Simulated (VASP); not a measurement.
Output of a VASP run:

**OSZICAR**
```
       N       E                     dE             d eps       ncg     rms          rms(c)
DAV:   1     0.906950618363E+02    0.90695E+02   -0.67756E+03  2040   0.953E+02
DAV:   2    -0.191705160087E+02   -0.10987E+03   -0.10496E+03  2472   0.358E+02
DAV:   3    -0.239008780306E+02   -0.47304E+01   -0.45755E+01  2932   0.623E+01
DAV:   4    -0.241228373144E+02   -0.22196E+00   -0.22144E+00  2852   0.141E+01
DAV:   5    -0.241352875720E+02   -0.12450E-01   -0.12445E-01  3172   0.240E+00    0.131E+01
DAV:   6    -0.206641840165E+02    0.34711E+01   -0.17294E+01  2912   0.352E+01    0.389E+00
DAV:   7    -0.205645659965E+02    0.99618E-01   -0.65312E-01  2588   0.766E+00    0.231E+00
DAV:   8    -0.205559104407E+02    0.86556E-02   -0.89700E-02  2688   0.296E+00    0.472E-01
DAV:   9    -0.205549481897E+02    0.96225E-03   -0.90887E-03  2852   0.797E-01    0.233E-01
DAV:  10    -0.205550348782E+02   -0.86688E-04   -0.51274E-04  2768   0.300E-01    0.318E-02
DAV:  11    -0.205550144664E+02    0.20412E-04   -0.10096E-04  2548   0.653E-02    0.174E-02
DAV:  12    -0.205550121006E+02    0.23658E-05   -0.76275E-06  2888   0.321E-02    0.451E-03
DAV:  13    -0.205550118181E+02    0.28250E-06   -0.23857E-07  1308   0.485E-03
   1 F= -.20555012E+02 E0= -.20555185E+02  d E =0.518438E-03
```

OUTCAR:
```
------------------------ aborting loop because EDIFF is reached ----------------------------------------
  FORCE on cell =-STRESS in cart. coord.  units (eV):
  Direction    XX          YY          ZZ          XY          YZ          ZX
  --------------------------------------------------------------------------------------
  Total       -0.6666156     -0.6666156     -0.6666156      0.0000000      0.0000000      0.0000000
  in kB      -47.8325449    -47.8325449    -47.8325449      0.0000000      0.0000000      0.0000000
  external PRESSURE =     -47.8325449 kB  Pullay stress =       0.0000000 kB
  volume of cell :       22.33
      direct lattice vectors                 reciprocal lattice vectors
     0.000000000  2.235000000  2.235000000    -0.223713647  0.223713647  0.223713647
     2.235000000  0.000000000  2.235000000     0.223713647 -0.223713647  0.223713647
     2.235000000  2.235000000  0.000000000     0.223713647  0.223713647 -0.223713647
  FREE ENERGIE OF THE ION-ELECTRON SYSTEM (eV)
  ---------------------------------------------------
  free  energy   TOTEN  =       -20.5550118181 eV

  energy  without entropy=      -20.5555302562  energy(sigma->0) =      -20.55518463
```
(Selected blocks of OUTCAR.)

POSCAR:
```
NbC
1
    0.0000000000     2.2350000000     2.2350000000
    2.2350000000     0.0000000000     2.2350000000
    2.2350000000     2.2350000000     0.0000000000
Nb C
1 1
Direct
  0.0000000000   0.0000000000   0.0000000000
  0.5000000000   0.5000000000   0.5000000000
```

Task: Write an INCAR and KPOINTS that could have produced this output.

Result: One answer among several that fit: the input of the run itself, PBE GGA, plane waves, VASP's PBE PAW potentials (set 64).

INCAR:
```
SYSTEM=NbC
PREC=Accurate; ENCUT=300; LREAL=F
LASPH=T
EDIFF=1E-6; NELM=100; ALGO=Normal
LMAXMIX=4
ISMEAR=1; SIGMA=0.1
GGA=PE
ISIF=2
LWAVE=F; LCHARG=F
```

File KPOINTS:
```
Automatic mesh
0
Gamma
13 13 13
0 0 0
```

POTCAR, in this order: Nb_sv C (PBE.64 set). Program: vasp_std.

At this cut-off the stress carries a Pulay error, which pulls relaxed volumes low.

The compound is NbC in the rock salt structure. The cell was not relaxed at this level. The run is one of a series of settings (ENCUT = 300 against the base run), some of them coarse on purpose. The electron count is odd and the run is not spin-polarised, which forces a metal.
